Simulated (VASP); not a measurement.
OSZICAR of a VASP run on Sn (diamond):

**OSZICAR**
```
       N       E                     dE             d eps       ncg     rms          rms(c)
DAV:   1     0.207699799842E+03    0.20770E+03   -0.14915E+04  2032   0.253E+03
DAV:   2     0.119266649110E+02   -0.19577E+03   -0.19309E+03  2026   0.454E+02
DAV:   3    -0.595518790894E+01   -0.17882E+02   -0.17747E+02  2190   0.145E+02
DAV:   4    -0.651119349239E+01   -0.55601E+00   -0.55533E+00  2316   0.275E+01
DAV:   5    -0.653217137650E+01   -0.20978E-01   -0.20977E-01  2752   0.494E+00    0.575E+00
DAV:   6    -0.633908841930E+01    0.19308E+00   -0.75732E-02  2518   0.346E+00    0.328E+00
DAV:   7    -0.624311363289E+01    0.95975E-01   -0.13229E-01  2506   0.383E+00    0.203E-01
DAV:   8    -0.624425141217E+01   -0.11378E-02   -0.88576E-03  2176   0.116E+00    0.741E-02
DAV:   9    -0.624434143026E+01   -0.90018E-04   -0.32655E-04  2980   0.215E-01    0.289E-02
DAV:  10    -0.624433540714E+01    0.60231E-05   -0.14210E-05  2196   0.312E-02    0.101E-02
DAV:  11    -0.624433320509E+01    0.22021E-05   -0.10352E-06  1706   0.913E-03    0.160E-03
DAV:  12    -0.624433269308E+01    0.51201E-06   -0.11091E-07  1064   0.506E-03
   1 F= 0.68325070E+01 E0= 0.68325358E+01  d E =0.683251E+01
```

Q: Which electronic solver shows in the log?

A: It is blocked Davidson (ALGO = Normal, or the opening steps of other solvers). The INCAR had ALGO = Normal.

Q: Can the final energy be trusted as converged?

A: Self-consistency was reached. It stopped with EDIFF = 1E-6, NELM = 100, NSW = 40 and EDIFFG = -0.02 after 1 ionic step (PBEsol GGA, plane waves, VASP's PBE PAW potentials (set 64)).

The compound is Sn in the diamond structure, grey tin, stable below 13 °C at ambient pressure. This run holds it under an external pressure of 45 GPa, where real tin no longer has this structure, so the cell is hypothetical. The last line's F and E0 include the pressure–volume term and are enthalpies; the energy itself is the -6.244 eV of the last DAV step.
